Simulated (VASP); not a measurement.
A convergence study with VASP on Pd (fcc): one setting is varied, all else stays as given below, so the limit is that of these other settings.

```
Pd
1.0
    0.00000     1.94500     1.94500
    1.94500     0.00000     1.94500
    1.94500     1.94500     0.00000
Pd
1
Direct
  0.00000   0.00000   0.00000
```

These are LDA (Ceperley-Alder, Perdew-Zunger), VASP's LDA PAW potentials (set 64) (plane waves; VASP 6.6.1) values and carry that method's errors. The tightest run used: 550 eV cut-off, 26×26×26 Γ-centred mesh, tetrahedra with Blöchl corrections, potentials Pd.

```csv
setting,E (eV/atom),pressure (GPa),irreducible k-points
4×4×4 mesh,-6.6531,-7.60,8
5×5×5 mesh,-6.3099,-5.08,10
7×7×7 mesh,-6.4761,-6.92,20
```

Problem. These are the cheaper rows. Estimate the results at 26×26×26 mesh, and how far the last row shown lies from them.

Solution. 
| quantity | tightest run | last row shown is off by |
|---|---|---|
| E (eV/atom) | -6.4800 | 0.0039 |
| pressure (GPa) | -7.92 | 1.00 |

The compound is Pd in the fcc structure. The cell was not relaxed at this level.
